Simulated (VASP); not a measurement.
Calculation: PBE GGA, VASP's PBE PAW potentials (set 64) (plane waves; VASP).

Input for VASP

**INCAR**
```
SYSTEM  =  MoS2
PREC  =  Accurate; ENCUT  =  300; LREAL  =  F
LASPH  =  T
EDIFF  =  1E-6; NELM  =  100; ALGO  =  Normal
LMAXMIX  =  4
ISMEAR  =  0; SIGMA  =  0.01
GGA  =  PE
IBRION  =  2; NSW  =  50; ISIF  =  3
EDIFFG  =  -0.01
LWAVE  =  F; LCHARG  =  F
```

KPOINTS:
```
Automatic mesh
0
Gamma
10 10 2
0 0 0
```

### POSCAR
```
MoS2
1.0
  3.1940310000   0.0000000000   0.0000000000
 -1.5970150000   2.7661110000   0.0000000000
  0.0000000000   0.0000000000  13.2139720000
Mo S
2 4
Cartesian
  0.0000000000   0.0000000000   3.3034930000
  0.0000000000   0.0000000000   9.9104790000
 -0.0000012637   1.8440749220   4.8593060633
  1.5970172637   0.9220360780   8.3546659367
  1.5970172637   0.9220360780  11.4662920633
 -0.0000012637   1.8440749220   1.7476799367
```

POTCAR, in this order: Mo_sv S (PBE.64 set). Program: vasp_std.

What VASP printed:

File OUTCAR:
```
 ion  position               nearest neighbor table
   1  0.000  0.000  0.250-   3 2.41   6 2.41   3 2.41   6 2.41   3 2.41   6 2.41
   2  0.000  0.000  0.750-   4 2.41   5 2.41   4 2.41   5 2.41   4 2.41   5 2.41
   3  0.333  0.667  0.368-   1 2.41   1 2.41   1 2.41
   4  0.667  0.333  0.632-   2 2.41   2 2.41   2 2.41
   5  0.667  0.333  0.868-   2 2.41   2 2.41   2 2.41
   6  0.333  0.667  0.132-   1 2.41   1 2.41   1 2.41
  LATTYP: Found a hexagonal cell.
 ALAT       =     3.1940310000
 C/A-ratio  =     4.1370832030
 Subroutine PRICEL returns:
 Original cell was already a primitive cell.
 Subroutine GETGRP returns: Found 24 space group operations
The static configuration has the point symmetry D_3d.
 The point group associated with its full space group is D_6h.
The dynamic configuration has the point symmetry D_3d.
 Subroutine INISYM returns: Found 24 space group operations
 Subroutine IBZKPT returns following result:
 Found     28 irreducible k-points:

 Following reciprocal coordinates:
            Coordinates               Weight
  0.000000  0.000000  0.000000      1.000000
  0.100000  0.000000  0.000000      6.000000
  0.200000  0.000000  0.000000      6.000000
  0.300000  0.000000  0.000000      6.000000
  0.400000 -0.000000  0.000000      6.000000
  0.500000  0.000000  0.000000      3.000000
  0.100000  0.100000  0.000000      6.000000
  0.200000  0.100000  0.000000     12.000000
  0.300000  0.100000  0.000000     12.000000
  0.400000  0.100000  0.000000     12.000000
  0.200000  0.200000  0.000000      6.000000
  0.300000  0.200000  0.000000     12.000000
  0.400000  0.200000  0.000000      6.000000
  0.300000  0.300000  0.000000      6.000000
  0.000000  0.000000  0.500000      1.000000
  0.100000  0.000000  0.500000      6.000000
  0.200000  0.000000  0.500000      6.000000
  0.300000  0.000000  0.500000      6.000000
  0.400000 -0.000000  0.500000      6.000000
  0.500000  0.000000  0.500000      3.000000
  0.100000  0.100000  0.500000      6.000000
  0.200000  0.100000  0.500000     12.000000
  0.300000  0.100000  0.500000     12.000000
  0.400000  0.100000  0.500000     12.000000
  0.200000  0.200000  0.500000      6.000000
  0.300000  0.200000  0.500000     12.000000
  0.400000  0.200000  0.500000      6.000000
  0.300000  0.300000  0.500000      6.000000
   k-points           NKPTS =     28   k-points in BZ     NKDIM =     28   number of bands    NBANDS=     31
   number of dos      NEDOS =    301   number of ions     NIONS =      6
   total plane-waves  NPLWV =  25920
   dimension x,y,z NGX =    18 NGY =   18 NGZ =   80
   dimension x,y,z NGXF=    36 NGYF=   36 NGZF=  160
   ions per type =               2   4
   PREC   = accura    normal or accurate (medium, high low for compatibility)
   ISTART =      0    job   : 0-new  1-cont  2-samecut
   ICHARG =      2    charge: 1-file 2-atom 10-const
   ISPIN  =      1    spin polarized calculation?
   LNONCOLLINEAR =      F non collinear calculations
   LSORBIT =      F    spin-orbit coupling
   INIWAV =      1    electr: 0-lowe 1-rand  2-diag
   ENCUT  =  300.0 eV  22.05 Ry    4.70 a.u.   4.51  4.51 18.66*2*pi/ulx,y,z
   NELM   =    100;   NELMIN=  2; NELMDL= -5     # of ELM steps
   EDIFF  = 0.1E-05   stopping-criterion for ELM
   LREAL  =      F    real-space projection
   NLSPLINE    = F    spline interpolate recip. space projectors
   LMAXMIX     =    4 max onsite mixed and CHGCAR
   VOSKOWN=      0    Vosko Wilk Nusair interpolation
   EDIFFG = -.1E-01   stopping-criterion for IOM
   NSW    =     50    number of steps for IOM
   NBLOCK =      1;   KBLOCK =     50    inner block; outer block
   IBRION =      2    ionic relax: 0-MD 1-quasi-New 2-CG
   NFREE  =      1    steps in history (QN), initial steepest desc. (CG)
...
```

File OSZICAR:
```
...
DAV:   4    -0.436662748386E+02    0.37394E-03   -0.10250E-03  2158   0.176E-01    0.105E-01
DAV:   5    -0.436662187894E+02    0.56049E-04   -0.35521E-04  2149   0.972E-02    0.612E-02
DAV:   6    -0.436662325774E+02   -0.13788E-04   -0.39618E-05  2064   0.306E-02    0.150E-02
DAV:   7    -0.436662351656E+02   -0.25882E-05   -0.11573E-05  2120   0.160E-02    0.120E-02
DAV:   8    -0.436662359742E+02   -0.80862E-06   -0.30283E-06  1718   0.974E-03
   2 F= -.43666236E+02 E0= -.43666236E+02  d E =-.298635E-02
       N       E                     dE             d eps       ncg     rms          rms(c)
DAV:   1    -0.436664737300E+02   -0.23856E-03   -0.81954E-03  1785   0.642E-01    0.127E-01
DAV:   2    -0.436663129424E+02    0.16079E-03   -0.44644E-04  1946   0.130E-01    0.395E-02
DAV:   3    -0.436662786752E+02    0.34267E-04   -0.90924E-05  2072   0.539E-02    0.228E-02
DAV:   4    -0.436662720828E+02    0.65924E-05   -0.88327E-06  1911   0.166E-02    0.935E-03
DAV:   5    -0.436662680275E+02    0.40553E-05   -0.31826E-06  1570   0.976E-03    0.524E-03
DAV:   6    -0.436662673255E+02    0.70206E-06   -0.41513E-07  1092   0.411E-03
   3 F= -.43666267E+02 E0= -.43666267E+02  d E =-.301770E-02
       N       E                     dE             d eps       ncg     rms          rms(c)
DAV:   1    -0.436695754338E+02   -0.33074E-02   -0.78954E-02  1868   0.208E+00    0.497E-01
DAV:   2    -0.436673061706E+02    0.22693E-02   -0.21819E-02  1983   0.903E-01    0.265E-01
DAV:   3    -0.436665784928E+02    0.72768E-03   -0.33352E-03  2051   0.266E-01    0.624E-02
DAV:   4    -0.436664909697E+02    0.87523E-04   -0.48575E-04  1830   0.118E-01    0.359E-02
DAV:   5    -0.436664824283E+02    0.85413E-05   -0.44721E-05  2112   0.393E-02    0.312E-02
DAV:   6    -0.436664756673E+02    0.67610E-05   -0.11014E-05  1975   0.165E-02    0.512E-03
DAV:   7    -0.436664741871E+02    0.14802E-05   -0.26566E-06  1378   0.922E-03    0.220E-03
DAV:   8    -0.436664743097E+02   -0.12256E-06   -0.28560E-07  1071   0.306E-03
   4 F= -.43666474E+02 E0= -.43666474E+02  d E =-.206984E-03
       N       E                     dE             d eps       ncg     rms          rms(c)
DAV:   1    -0.436666442939E+02   -0.17011E-03   -0.41518E-03  1882   0.476E-01    0.115E-01
DAV:   2    -0.436665284306E+02    0.11586E-03   -0.11531E-03  1997   0.207E-01    0.607E-02
DAV:   3    -0.436664883259E+02    0.40105E-04   -0.17700E-04  2065   0.613E-02    0.143E-02
DAV:   4    -0.436664831753E+02    0.51506E-05   -0.25399E-05  1914   0.270E-02    0.822E-03
DAV:   5    -0.436664817841E+02    0.13912E-05   -0.21822E-06  1481   0.901E-03    0.703E-03
DAV:   6    -0.436664801506E+02    0.16335E-05   -0.57359E-07  1106   0.442E-03    0.120E-03
DAV:   7    -0.436664799800E+02    0.17064E-06   -0.19755E-07  1001   0.221E-03
   5 F= -.43666480E+02 E0= -.43666480E+02  d E =-.212655E-03
       N       E                     dE             d eps       ncg     rms          rms(c)
DAV:   1    -0.436667168769E+02   -0.23673E-03   -0.56863E-03  1778   0.472E-01    0.955E-02
DAV:   2    -0.436666230939E+02    0.93783E-04   -0.99258E-04  2008   0.191E-01    0.618E-02
DAV:   3    -0.436665931130E+02    0.29981E-04   -0.10551E-04  1962   0.504E-02    0.189E-02
DAV:   4    -0.436665881825E+02    0.49306E-05   -0.27486E-05  1975   0.253E-02    0.118E-02
DAV:   5    -0.436665874662E+02    0.71623E-06   -0.10293E-06  1261   0.641E-03
   6 F= -.43666587E+02 E0= -.43666587E+02  d E =-.107486E-03
       N       E                     dE             d eps       ncg     rms          rms(c)
DAV:   1    -0.436680299933E+02   -0.14418E-02   -0.51155E-02  1764   0.142E+00    0.284E-01
DAV:   2    -0.436671663415E+02    0.86365E-03   -0.88004E-03  1980   0.569E-01    0.186E-01
DAV:   3    -0.436669115067E+02    0.25483E-03   -0.92383E-04  1947   0.149E-01    0.583E-02
DAV:   4    -0.436668663900E+02    0.45117E-04   -0.25294E-04  1905   0.768E-02    0.360E-02
DAV:   5    -0.436668653456E+02    0.10444E-05   -0.10731E-05  2001   0.190E-02    0.235E-02
DAV:   6    -0.436668631266E+02    0.22190E-05   -0.56464E-06  1910   0.129E-02    0.565E-03
DAV:   7    -0.436668623788E+02    0.74778E-06   -0.18747E-06  1262   0.750E-03
   7 F= -.43666862E+02 E0= -.43666862E+02  d E =-.382399E-03
       N       E                     dE             d eps       ncg     rms          rms(c)
DAV:   1    -0.436720730589E+02   -0.52099E-02   -0.20373E-01  1764   0.283E+00    0.572E-01
DAV:   2    -0.436686325727E+02    0.34405E-02   -0.35479E-02  1988   0.114E+00    0.372E-01
DAV:   3    -0.436676098283E+02    0.10227E-02   -0.37962E-03  1933   0.301E-01    0.115E-01
DAV:   4    -0.436674338002E+02    0.17603E-03   -0.10055E-03  1884   0.153E-01    0.726E-02
DAV:   5    -0.436674348683E+02   -0.10681E-05   -0.43557E-05  2281   0.380E-02    0.473E-02
DAV:   6    -0.436674302229E+02    0.46454E-05   -0.22389E-05  2270   0.250E-02    0.121E-02
DAV:   7    -0.436674283112E+02    0.19118E-05   -0.77253E-06  1848   0.140E-02    0.414E-03
DAV:   8    -0.436674283487E+02   -0.37498E-07   -0.45148E-07  1204   0.403E-03
   8 F= -.43667428E+02 E0= -.43667428E+02  d E =-.948369E-03
       N       E                     dE             d eps       ncg     rms          rms(c)
DAV:   1    -0.436868556787E+02   -0.19427E-01   -0.81231E-01  1764   0.564E+00    0.115E+00
DAV:   2    -0.436731816170E+02    0.13674E-01   -0.14184E-01  1988   0.229E+00    0.746E-01
DAV:   3    -0.436690929059E+02    0.40887E-02   -0.15192E-02  1933   0.602E-01    0.232E-01
DAV:   4    -0.436683806381E+02    0.71227E-03   -0.40957E-03  1863   0.307E-01    0.146E-01
DAV:   5    -0.436683955206E+02   -0.14882E-04   -0.17805E-04  2289   0.763E-02    0.950E-02
DAV:   6    -0.436683856135E+02    0.99071E-05   -0.86058E-05  2271   0.496E-02    0.263E-02
DAV:   7    -0.436683808075E+02    0.48060E-05   -0.30461E-05  2065   0.274E-02    0.880E-03
DAV:   8    -0.436683810234E+02   -0.21595E-06   -0.17298E-06  1423   0.665E-03
   9 F= -.43668381E+02 E0= -.43668381E+02  d E =-.190104E-02
       N       E                     dE             d eps       ncg     rms          rms(c)
DAV:   1    -0.437425609065E+02   -0.74180E-01   -0.32246E+00  1764   0.112E+01    0.233E+00
DAV:   2    -0.436888440672E+02    0.53717E-01   -0.56990E-01  1996   0.459E+00    0.150E+00
DAV:   3    -0.436722889121E+02    0.16555E-01   -0.61476E-02  1933   0.121E+00    0.474E-01
DAV:   4    -0.436693994360E+02    0.28895E-02   -0.16804E-02  1863   0.613E-01    0.296E-01
DAV:   5    -0.436694821252E+02   -0.82689E-04   -0.72192E-04  2337   0.153E-01    0.193E-01
DAV:   6    -0.436694580648E+02    0.24060E-04   -0.33783E-04  2272   0.985E-02    0.591E-02
DAV:   7    -0.436694490060E+02    0.90588E-05   -0.11361E-04  2079   0.522E-02    0.201E-02
DAV:   8    -0.436694500313E+02   -0.10252E-05   -0.72628E-06  1934   0.128E-02    0.976E-03
DAV:   9    -0.436694510140E+02   -0.98267E-06   -0.13860E-06  1594   0.590E-03
  10 F= -.43669451E+02 E0= -.43669451E+02  d E =-.297103E-02
       N       E                     dE             d eps       ncg     rms          rms(c)
DAV:   1    -0.436875639146E+02   -0.18114E-01   -0.79718E-01  1771   0.557E+00    0.114E+00
DAV:   2    -0.436742215151E+02    0.13342E-01   -0.13748E-01  1996   0.225E+00    0.734E-01
DAV:   3    -0.436702834666E+02    0.39380E-02   -0.14529E-02  1933   0.590E-01    0.233E-01
DAV:   4    -0.436695827410E+02    0.70073E-03   -0.39960E-03  1876   0.303E-01    0.146E-01
DAV:   5    -0.436695989187E+02   -0.16178E-04   -0.16913E-04  2280   0.736E-02    0.935E-02
DAV:   6    -0.436695891135E+02    0.98053E-05   -0.87481E-05  2273   0.496E-02    0.255E-02
DAV:   7    -0.436695845635E+02    0.45500E-05   -0.30641E-05  2086   0.274E-02    0.901E-03
DAV:   8    -0.436695848257E+02   -0.26225E-06   -0.17006E-06  1413   0.673E-03
  11 F= -.43669585E+02 E0= -.43669585E+02  d E =-.310485E-02
```

### OUTCAR
```
------------------------ aborting loop because EDIFF is reached ----------------------------------------
  FORCE on cell =-STRESS in cart. coord.  units (eV):
  Direction    XX          YY          ZZ          XY          YZ          ZX
  --------------------------------------------------------------------------------------
  Total       -0.0228827     -0.0228827     -0.0272474     -0.0000000      0.0000000      0.0000000
  in kB       -0.3080424     -0.3080421     -0.3667993     -0.0000001      0.0000000      0.0000000
  external PRESSURE =      -0.3276279 kB  Pullay stress =       0.0000000 kB
  volume of cell :      119.02
      direct lattice vectors                 reciprocal lattice vectors
     3.182194080 -0.000000002 -0.000000000     0.314248589  0.181431515  0.000000000
    -1.591096544  2.755859939  0.000000000     0.000000000  0.362863143  0.000000000
    -0.000000000 -0.000000000 13.571372464     0.000000000 -0.000000000  0.073684515
 POSITION                                       TOTAL-FORCE (eV/Angst)
 -----------------------------------------------------------------------------------
     -0.00000      0.00000      3.39284        -0.000000     -0.000000      0.000000
     -0.00000      0.00000     10.17853         0.000000      0.000000      0.000000
     -0.00000      1.83724      4.95535         0.000000     -0.000000     -0.005413
      1.59110      0.91862      8.61603        -0.000000      0.000000      0.005413
      1.59110      0.91862     11.74103        -0.000000      0.000000     -0.005413
     -0.00000      1.83724      1.83034         0.000000     -0.000000      0.005413
 -----------------------------------------------------------------------------------
    total drift:                                0.000000      0.000000      0.000000
  FREE ENERGIE OF THE ION-ELECTRON SYSTEM (eV)
  ---------------------------------------------------
  free  energy   TOTEN  =       -43.6695848257 eV

  energy  without entropy=      -43.6695848257  energy(sigma->0) =      -43.66958483

 reached required accuracy - stopping structural energy minimisation
```
(Selected blocks of OUTCAR.)

**CONTCAR**
```
MoS2
   1.00000000000000
     3.1821940804691886   -0.0000000021647860   -0.0000000000000000
    -1.5910965439623284    2.7558599391195959    0.0000000000000000
    -0.0000000000000000   -0.0000000000000000   13.5713724642469202
  Mo              S
     2     4
Direct
     0.0000000000000000    0.0000000000000000    0.2500000000000000
     0.0000000000000000    0.0000000000000000    0.7500000000000000
     0.3333330000000032    0.6666669999999968    0.3651323485142893
     0.6666669999999968    0.3333330000000032    0.6348676514857109
     0.6666669999999968    0.3333330000000032    0.8651323485142891
     0.3333330000000032    0.6666669999999968    0.1348676514857108
```

At this cut-off the stress carries a Pulay error, which pulls relaxed volumes low. PBE without a dispersion correction also barely binds the layers: the energy is nearly flat along c, and the cell was still growing when the force criterion ended the run. The final c is thus no well-converged PBE value, nor a guide to the real layer spacing.

The structure comes from a computed database's MoS2 entry. Its layers are stacked with Mo directly above Mo, unlike natural 2H-MoS2, where Mo sits above S; how it stands against other phases isn't given here. This run relaxes it. Symmetry was kept, so distortions that lower it aren't found. The run is one of a series of settings (EDIFFG = -0.01, IBRION = 2, ISIF = 3, NSW = 50 against the base run), some of them coarse on purpose.
